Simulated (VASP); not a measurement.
# Si (a cell with a defect) in VASP: single point with PBE

Aim: the single point of Si (a cell with a defect) with PBE.

Everything below comes from runs of VASP 6.6.1. Logs are shortened: lines on timing, memory, paths and dates and some standing lists are left out, and cuts for length are marked.

### Step 1. The cell of the first run

The cell holds a defect, 17 atoms: a = 7.679 Å, b = 7.679 Å, c = 7.679 Å, α = 60.00°, β = 60.00°, γ = 60.00°.

### Step 2. Single point, PBE

INCAR

```
  PREC = Accurate
  ENCUT = 520
  EDIFF = 1E-6
  ISMEAR = 0
  SIGMA = 0.05
  LREAL = Auto
  LASPH = T
  NELM = 80
  ALGO = Normal
  ISIF = 2
  LWAVE = F
  LCHARG = T
  GGA = PE
  LELF = T
  LVHAR = T
  NBANDS = 48
```

KPOINTS

```
regular mesh
0
Gamma
  2 2 2
```

POSCAR

```
Si
1.0
    0.0000000000      5.4300000000      5.4300000000
    5.4300000000      0.0000000000      5.4300000000
    5.4300000000      5.4300000000      0.0000000000
Si
17
Direct
    0.0167858195     -0.0507003683      0.0171233886
    0.1157407919      0.1190881215      0.1160385820
   -0.0255088398      0.0050399632      0.5104187845
    0.1157021179      0.1191181400      0.6494768877
   -0.0013906998      0.4910122468     -0.0011183241
    0.1424041436      0.5725199816      0.1426584715
   -0.0013944751      0.4910379374      0.5117357274
    0.1130983425      0.6330683241      0.6270475138
    0.5100903315      0.0050220074     -0.0252023020
    0.6491276243      0.1190935543      0.1160379374
    0.5100476980      0.0050464088      0.5104162063
    0.6073219153      0.1777198895      0.6076384899
    0.5114827808      0.4910175875     -0.0011216390
    0.6267750460      0.6330494475      0.1133890424
    0.4815716390      0.5549856354      0.4818593002
    0.6267710866      0.6330753223      0.6270443831
    0.3129344383      0.0608631676      0.3132648250
```

Potentials or basis: VASP PAW PBE potentials, release 64 (Si).

The run is started by

```
> cat potpaw_PBE.64/Si/POTCAR > POTCAR
> mpirun -np 1 vasp_std > vasp.out
```

OUTCAR:

```text
PREC = Accurate
   ENCUT = 520
   EDIFF = 1E-6
   ISMEAR = 0
   LREAL = Auto
   LASPH = T
   NELM = 80
   ISIF = 2
   GGA = PE

 ion  position               nearest neighbor table
   1  0.017  0.949  0.017-   4 2.33   2 2.33  10 2.33   6 2.36
   2  0.116  0.119  0.116-   1 2.33   5 2.33  17 2.39   9 2.48   3 2.48
   3  0.974  0.005  0.510-  12 2.33   8 2.33  17 2.40   4 2.48   2 2.48
   4  0.116  0.119  0.649-   1 2.33   7 2.33  17 2.39  11 2.48   3 2.48
   5  0.999  0.491  0.999-   6 2.33   2 2.33  14 2.33   8 2.33
   6  0.142  0.573  0.143-  13 2.33   5 2.33   7 2.33   1 2.36
   7  0.999  0.491  0.512-   6 2.33   4 2.33  16 2.33   8 2.33
   8  0.113  0.633  0.627-  15 2.33   3 2.33   7 2.33   5 2.33
   9  0.510  0.005  0.975-  12 2.33  14 2.33  17 2.40  10 2.48   2 2.48
  10  0.649  0.119  0.116-   1 2.33  13 2.33  17 2.39   9 2.48  11 2.48
  11  0.510  0.005  0.510-  12 2.33  16 2.33  17 2.40   4 2.48  10 2.48
  12  0.607  0.178  0.608-   9 2.33  11 2.33   3 2.33  15 2.37
  13  0.511  0.491  0.999-   6 2.33  10 2.33  14 2.33  16 2.33
  14  0.627  0.633  0.113-  15 2.33   9 2.33   5 2.33  13 2.33
  15  0.482  0.555  0.482-  14 2.33   8 2.33  16 2.33  12 2.37
  16  0.627  0.633  0.627-  15 2.33  11 2.33   7 2.33  13 2.33
  17  0.313  0.061  0.313-   2 2.39  10 2.39   4 2.39   3 2.40  11 2.40   9 2.40

  LATTYP: Found a face centered cubic cell.
 ALAT       =    10.8600000000

  Lattice vectors:

 A1 = (   0.0000000000,   5.4300000000,   5.4300000000)
 A2 = (   5.4300000000,   0.0000000000,   5.4300000000)
 A3 = (   5.4300000000,   5.4300000000,   0.0000000000)

Analysis of symmetry for initial positions (statically):
=====================================================================
 Subroutine PRICEL returns:
 Original cell was already a primitive cell.

 Routine SETGRP: Setting up the symmetry group for a
 face centered cubic supercell.

 Subroutine GETGRP returns: Found  2 space group operations
 (whereof  1 operations were pure point group operations)
 out of a pool of 48 trial point group operations.

The static configuration has the point symmetry C_1 .
 The point group associated with its full space group is C_1h.

Analysis of symmetry for dynamics (positions and initial velocities):
=====================================================================
 Subroutine PRICEL returns:
 Original cell was already a primitive cell.

 Routine SETGRP: Setting up the symmetry group for a
 face centered cubic supercell.

 Subroutine GETGRP returns: Found  2 space group operations
 (whereof  1 operations were pure point group operations)
 out of a pool of 48 trial point group operations.

The dynamic configuration has the point symmetry C_1 .
 The point group associated with its full space group is C_1h.

 Subroutine INISYM returns: Found  2 space group operations
 (whereof  1 operations are pure point group operations),
 and found     1 'primitive' translations

----------------------------------------------------------------------------------------

                                     Primitive cell

  volume of cell :     320.2060

  direct lattice vectors                    reciprocal lattice vectors
     0.000000000  5.430000000  5.430000000    -0.092081031  0.092081031  0.092081031
     5.430000000  0.000000000  5.430000000     0.092081031 -0.092081031  0.092081031
     5.430000000  5.430000000  0.000000000     0.092081031  0.092081031 -0.092081031

  length of vectors
     7.679179644  7.679179644  7.679179644     0.159489025  0.159489025  0.159489025

  position of ions in fractional coordinates (direct lattice)
     0.016785820  0.949299632  0.017123389
     0.115740792  0.119088121  0.116038582
     0.974491160  0.005039963  0.510418784
     0.115702118  0.119118140  0.649476888
     0.998609300  0.491012247  0.998881676
     0.142404144  0.572519982  0.142658471
[... 9 lines left out ...]
     0.626771087  0.633075322  0.627044383
     0.312934438  0.060863168  0.313264825

  ion indices of the primitive-cell ions
   primitive index   ion index
                 1           1
                 2           2
                 3           3
                 4           4
                 5           5
                 6           6
[... 9 lines left out ...]
                16          16
                17          17

----------------------------------------------------------------------------------------

 KPOINTS: regular mesh

Automatic generation of k-mesh.
 Grid dimensions read from file:
 generate k-points for:    2    2    2

 Generating k-lattice:

  Cartesian coordinates                     Fractional coordinates (reciprocal lattice)
    -0.046040516  0.046040516  0.046040516     0.500000000  0.000000000  0.000000000
     0.046040516 -0.046040516  0.046040516     0.000000000  0.500000000  0.000000000
     0.046040516  0.046040516 -0.046040516     0.000000000  0.000000000  0.500000000

  Length of vectors
     0.079744512  0.079744512  0.079744512

  Shift w.r.t. Gamma in fractional coordinates (k-lattice)
     0.000000000  0.000000000  0.000000000

 Subroutine IBZKPT returns following result:
 ===========================================

 Found      6 irreducible k-points:

 Following reciprocal coordinates:
            Coordinates               Weight
  0.000000  0.000000  0.000000      1.000000
  0.500000  0.000000  0.000000      2.000000
  0.000000  0.500000  0.000000      1.000000
  0.000000  0.000000  0.500000      1.000000
  0.500000  0.500000  0.000000      2.000000
  0.000000  0.500000  0.500000      1.000000
   k-points           NKPTS =      6   k-points in BZ     NKDIM =      6   number of bands    NBANDS=     48
   number of dos      NEDOS =    301   number of ions     NIONS =     17
   total plane-waves  NPLWV = 216000
   dimension x,y,z NGX =    60 NGY =   60 NGZ =   60
   dimension x,y,z NGXF=   120 NGYF=  120 NGZF=  120
   ions per type =              17
   NGX,Y,Z   is equivalent  to a cutoff of  12.99, 12.99, 12.99 a.u.
   NGXF,Y,Z  is equivalent  to a cutoff of  25.98, 25.98, 25.98 a.u.
 SYSTEM =  unknown system
   PREC   = accura    normal or accurate (medium, high low for compatibility)
   ISTART =      0    job   : 0-new  1-cont  2-samecut
   ICHARG =      2    charge: 1-file 2-atom 10-const
   ISPIN  =      1    spin polarized calculation?
   LNONCOLLINEAR =      F non collinear calculations
   LSORBIT =      F    spin-orbit coupling
   LASPH  =      T    aspherical Exc in radial PAW
   ENCUT  =  520.0 eV  38.22 Ry    6.18 a.u.  14.28 14.28 14.28*2*pi/ulx,y,z
   NELM   =     80;   NELMIN=  2; NELMDL= -5     # of ELM steps
   EDIFF  = 0.1E-05   stopping-criterion for ELM
   LREAL  =      T    real-space projection
   EDIFFG = 0.1E-04   stopping-criterion for IOM
   NSW    =      0    number of steps for IOM
   IBRION =     -1    ionic relax: 0-MD 1-quasi-New 2-CG
   NFREE  =      0    steps in history (QN), initial steepest desc. (CG)
   ISIF   =      2    stress and relaxation
   ISYM   =      2    0-nonsym 1-usesym 2-fastsym
   POTIM  = 0.5000    time-step for ionic-motion
   TEBEG  =    0.0;   TEEND  =   0.0 temperature during run
   PSTRESS=    0.0 pullay stress
   NELECT =      68.0000    total number of electrons
   NUPDOWN=      -1.0000    fix difference up-down
   EMIN   =  10.00;   EMAX   =-10.00  energy-range for DOS
   EFERMI =   0.00;   METHOD = LEGACY
   ISMEAR =     0;   SIGMA  =   0.05  broadening in eV -4-tet -1-fermi 0-gaus
   EFERMI_NEDOS =   21; number of points for ismear=-14 and -15
   IALGO  =     38    algorithm
   IMIX   =      4    mixing-type and parameters
     AMIX     =   0.40;   BMIX     =  1.00
     AMIX_MAG =   1.60;   BMIX_MAG =  1.00
  volume/ion in A,a.u.               =      18.84       127.11
  Fermi-wavevector in a.u.,A,eV,Ry     =   0.976715  1.845724 12.979587  0.953973
  Thomas-Fermi vector in A             =   2.107356
   LORBIT       =      0    0 simple, 1 ext, 2 COOP (PROOUT), +10 PAW based schemes
   GGA     = PE    functional components
   LHFCALC =     F    Hartree Fock is set to
   AEXX    =    0.0000 exact exchange contribution
   IVDW    =     0    specifies the selected vdW correction
   LEPSILON=     F    determine dielectric tensor
   LRPA    =     F    only Hartree local field effects (RPA)
 non-spin polarized calculation
 Gauss-broadening in eV      SIGMA  =   0.05
  energy-cutoff  :      520.00
  volume of cell :      320.21
 maximum number of plane-waves:      8646
 NGX is ok and might be reduce to    60
   NGX = 29   NGY = 29   NGZ = 29

 number of electron      68.0000001 magnetization

 Free energy of the ion-electron system (eV)
  ---------------------------------------------------
  ext. energy  EPLUGINS =         0.00000000
  ---------------------------------------------------
  free energy    TOTEN  =       -87.68327681 eV

  energy without entropy =      -87.67377574  energy(sigma->0) =      -87.67852627

 E-fermi :   6.7260     XC(G=0):  -9.6908

 val. band max:        6.4893196088   @ k =   0.5000   0.5000   0.0000
 cond. band min:       6.7329566353   @ k =   0.0000   0.5000   0.0000
 fundamental gap:      0.2436370265
 Fermi energy:         6.7259593542

 k-point     1 :       0.0000    0.0000    0.0000
  band No.  band energies     occupation
      1      -6.2133      2.00000
      2      -3.8981      2.00000
      3      -3.6255      2.00000
      4      -3.6253      2.00000
      5      -3.3993      2.00000
      6      -2.5307      2.00000
[... 38 lines left out ...]
     45       8.7601      0.00000
     46       8.8206      0.00000

 k-point     2 :       0.5000    0.0000    0.0000
  band No.  band energies     occupation
      1      -5.7340      2.00000
      2      -5.0000      2.00000
      3      -3.6207      2.00000
      4      -3.4273      2.00000
      5      -3.1893      2.00000
      6      -3.0262      2.00000
[... 188 lines left out ...]
 k-point     6 :       0.0000    0.5000    0.5000
  band No.  band energies     occupation
      1      -5.6022      2.00000
      2      -4.7076      2.00000
      3      -4.0656      2.00000
      4      -3.8744      2.00000
      5      -3.7995      2.00000
      6      -3.6329      2.00000
[... 38 lines left out ...]
     45      10.4184      0.00000
     46      10.4407      0.00000
 [bands above 46 left out]

------------------------ aborting loop because EDIFF is reached ----------------------------------------

  FORCE on cell =-STRESS in cart. coord.  units (eV):
  Direction    XX          YY          ZZ          XY          YZ          ZX
  --------------------------------------------------------------------------------------
  -------------------------------------------------------------------------------------
  Total        9.6243699      9.6259473      9.6259473      0.9209543      0.9226436     -0.9209541
  in kB       48.1563327     48.1642249     48.1642249      4.6080709      4.6165237     -4.6080702
  external PRESSURE =      48.1615942 kB  Pullay stress =       0.0000000 kB

 VOLUME and BASIS-vectors are now :
 -----------------------------------------------------------------------------
  energy-cutoff  :      520.00
  volume of cell :      320.21
      direct lattice vectors                 reciprocal lattice vectors
     0.000000000  5.430000000  5.430000000    -0.092081031  0.092081031  0.092081031
     5.430000000  0.000000000  5.430000000     0.092081031 -0.092081031  0.092081031
     5.430000000  5.430000000  0.000000000     0.092081031  0.092081031 -0.092081031

 POSITION                                       TOTAL-FORCE (eV/Angst)
 -----------------------------------------------------------------------------------
      5.24768      0.18413      5.24584         0.002843     -0.004102      0.004102
      1.27674      1.25856      1.27512         0.000832      0.009968      0.000556
      2.79894      8.06306      5.31885         0.001061     -0.001537      0.028351
      4.17347      4.15492      1.27507        -0.010549     -0.000880      0.000880
      8.09012     10.84638      8.08865        -0.021773     -0.010035     -0.022222
      3.88342      1.54789      3.88204         0.000735     -0.000208      0.000208
[... 9 lines left out ...]
      6.84245      6.80822      6.84097         0.033023      0.020505      0.031985
      2.03151      3.40026      2.02972        -0.012733      0.013763     -0.013763
 -----------------------------------------------------------------------------------
    total drift:                                0.002860      0.001249      0.004066

  FREE ENERGIE OF THE ION-ELECTRON SYSTEM (eV)
  ---------------------------------------------------
  free  energy   TOTEN  =       -87.6832768094 eV

  energy  without entropy=      -87.6737757388  energy(sigma->0) =      -87.67852627
```

Run time: 4.3 min. Hardware: 1 thread of AMD EPYC 7R43 (Zen 3), shared host; peak memory 0.41 GiB.

What came out:

| Quantity | Value |
| --- | --- |
| Free energy | -87.6833 eV |
| Pressure | 4.8 GPa |
| Largest force | 0.050 eV/Å |

Forces on the atoms (eV/Å):
```
Si   0.003 -0.004  0.004
Si   0.001  0.010  0.001
Si   0.001 -0.002  0.028
Si  -0.011 -0.001  0.001
Si  -0.022 -0.010 -0.022
Si   0.001  0.000  0.000
Si   0.009  0.022 -0.022
Si   0.033 -0.032 -0.021
Si   0.028 -0.001  0.001
Si   0.001 -0.001 -0.010
Si   0.001 -0.028  0.002
Si  -0.022  0.021 -0.021
Si  -0.022  0.022  0.010
Si  -0.019 -0.033  0.033
Si  -0.003  0.002 -0.002
Si   0.033  0.021  0.032
Si  -0.013  0.014 -0.014
```

Levels at points of the mesh, in eV from the Fermi level:
```
           k point  band 31  band 32  band 33  band 34  band 35  band 36  band 37  band 38
(0.00, 0.00, 0.00)    -1.37    -0.65    -0.65    -0.47     0.02     0.02     0.31     0.31
(0.50, 0.00, 0.00)    -1.35    -1.32    -0.82    -0.29     0.32     0.67     0.98     1.15
(0.00, 0.50, 0.00)    -1.38    -1.25    -1.25     0.01     0.49     0.49     1.24     1.24
(0.00, 0.00, 0.50)    -1.35    -1.32    -0.82    -0.29     0.32     0.67     0.98     1.15
(0.50, 0.50, 0.00)    -1.84    -1.69    -0.37    -0.24     0.56     1.46     1.53     1.67
(0.00, 0.50, 0.50)    -1.84    -1.69    -0.37    -0.24     0.56     1.46     1.53     1.67
```

Caveat: the k points lie up to 0.50 Å⁻¹ apart.
